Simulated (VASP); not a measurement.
These are LDA (Ceperley-Alder, Perdew-Zunger), VASP's LDA PAW potentials (set 64) (plane waves; VASP) values and carry that method's errors.

VASP input:

KPOINTS:
```
Automatic mesh
0
Gamma
9 9 5
0 0 0
```

**INCAR**
```
# general
SYSTEM  = ZnO
PREC    = Accurate
ENCUT   = 620
LREAL   = .FALSE.   # projection in real space or not
LASPH   = .TRUE.

# electronic loop
EDIFF   = 1E-6   # SCF stop (eV)
NELM    = 100
ALGO    = Normal   # blocked Davidson
LMAXMIX = 4

# smearing
ISMEAR  = 0   # Gaussian
SIGMA   = 0.05

# ions
IBRION  = 2
NSW     = 40
ISIF    = 4
EDIFFG  = -0.005

# output
LWAVE   = .FALSE.
LCHARG  = .FALSE.
```

### POSCAR
```
ZnO
1
    1.5980435444    -2.7678930275     0.0000000000
    1.5980435444     2.7678930275     0.0000000000
    0.0000000000     0.0000000000     5.1654909361
Zn O
2 2
Direct
  0.6666670000   0.3333330000   0.5018010639
  0.3333330000   0.6666670000   0.0018010639
  0.6666670000   0.3333330000   0.8801989361
  0.3333330000   0.6666670000   0.3801989361
```

POTCAR, in this order: Zn O (LDA.64 set). Program: vasp_std.

What VASP printed:

OSZICAR:
```
       N       E                     dE             d eps       ncg     rms          rms(c)
DAV:   1     0.304903335543E+03    0.30490E+03   -0.20929E+04  1584   0.271E+03
DAV:   2     0.781509457793E+01   -0.29709E+03   -0.28507E+03  1686   0.480E+02
DAV:   3    -0.236017863402E+02   -0.31417E+02   -0.31184E+02  1890   0.164E+02
DAV:   4    -0.242309901762E+02   -0.62920E+00   -0.62855E+00  1722   0.243E+01
DAV:   5    -0.242359252871E+02   -0.49351E-02   -0.49348E-02  1890   0.208E+00    0.159E+01
DAV:   6    -0.211036453969E+02    0.31323E+01   -0.10936E+01  2734   0.720E+01    0.102E+01
DAV:   7    -0.212253788609E+02   -0.12173E+00   -0.24315E+00  1670   0.191E+01    0.592E+00
DAV:   8    -0.212240122113E+02    0.13666E-02   -0.83010E-01  2148   0.875E+00    0.180E+00
DAV:   9    -0.211620020285E+02    0.62010E-01   -0.18391E-01  2486   0.824E+00    0.341E-01
DAV:  10    -0.211649886305E+02   -0.29866E-02   -0.49828E-02  1632   0.170E+00    0.118E-01
DAV:  11    -0.211648345311E+02    0.15410E-03   -0.12504E-03  2378   0.428E-01    0.363E-02
DAV:  12    -0.211648403273E+02   -0.57962E-05   -0.92735E-05  2326   0.151E-01    0.160E-02
DAV:  13    -0.211648392207E+02    0.11066E-05   -0.78052E-06  1752   0.347E-02    0.784E-03
DAV:  14    -0.211648388617E+02    0.35902E-06   -0.11779E-06   816   0.107E-02
   1 F= -.21164839E+02 E0= -.21164839E+02  d E =-.211648E+02
```

### OUTCAR
```
------------------------ aborting loop because EDIFF is reached ----------------------------------------
  FORCE on cell =-STRESS in cart. coord.  units (eV):
  Direction    XX          YY          ZZ          XY          YZ          ZX
  --------------------------------------------------------------------------------------
  Total       -0.1075339     -0.1075339     -0.0801692      0.0000000      0.0000000      0.0000000
  in kB       -3.7703052     -3.7703064     -2.8108558      0.0000000      0.0000000      0.0000000
  external PRESSURE =      -3.4504891 kB  Pullay stress =       0.0000000 kB
  volume of cell :       45.70
      direct lattice vectors                 reciprocal lattice vectors
     1.598043544 -2.767893027  0.000000000     0.312882588 -0.180642819  0.000000000
     1.598043544  2.767893027  0.000000000     0.312882588  0.180642819  0.000000000
     0.000000000  0.000000000  5.165490936     0.000000000  0.000000000  0.193592441
  FREE ENERGIE OF THE ION-ELECTRON SYSTEM (eV)
  ---------------------------------------------------
  free  energy   TOTEN  =       -21.1648388617 eV

  energy  without entropy=      -21.1648388617  energy(sigma->0) =      -21.16483886

 reached required accuracy - stopping structural energy minimisation
```
(Selected blocks of OUTCAR.)

**OUTCAR**
```
 val. band max:        1.2686019319   @ k =   0.0000   0.0000   0.0000

 cond. band min:       2.0664566602   @ k =   0.0000   0.0000   0.0000


 Fermi energy:         1.5105575426

 k-point     1 :       0.0000    0.0000    0.0000
  band No.  band energies     occupation
      1     -16.8827      2.00000
      2     -16.0530      2.00000
      3      -4.7866      2.00000
      4      -4.7176      2.00000
      5      -4.7176      2.00000
      6      -4.6809      2.00000
      7      -4.5103      2.00000
      8      -4.5103      2.00000
      9      -3.4245      2.00000
     10      -3.4245      2.00000
     11      -3.1906      2.00000
     12      -3.1906      2.00000
     13      -2.8910      2.00000
     14       0.4162      2.00000
     15       0.4163      2.00000
     16       1.1675      2.00000
     17       1.2686      2.00000
     18       1.2686      2.00000
     19       2.0665      0.00000
     20       6.5336      0.00000
     21       9.4474      0.00000
     22      14.1925      0.00000

 k-point     2 :       0.1111   -0.0000    0.0000
  band No.  band energies     occupation
      1     -16.8052      2.00000
      2     -16.0182      2.00000
      3      -4.8136      2.00000
      4      -4.6763      2.00000
      5      -4.6728      2.00000
      6      -4.6366      2.00000
      7      -4.5139      2.00000
      8      -4.4511      2.00000
      9      -3.4573      2.00000
     10      -3.4285      2.00000
     11      -3.1838      2.00000
     12      -3.1427      2.00000
     13      -2.9060      2.00000
     14      -0.0501      2.00000
     15       0.2416      2.00000
     16       0.5653      2.00000
     17       1.0804      2.00000
     18       1.1752      2.00000
     19       2.9293      0.00000
     20       7.0560      0.00000
     21       9.4321      0.00000
     22      12.9756      0.00000

 k-point     3 :       0.2222   -0.0000    0.0000
  band No.  band energies     occupation
      1     -16.5978      2.00000
...
```

The compound is ZnO in the wurtzite structure. It was relaxed first.
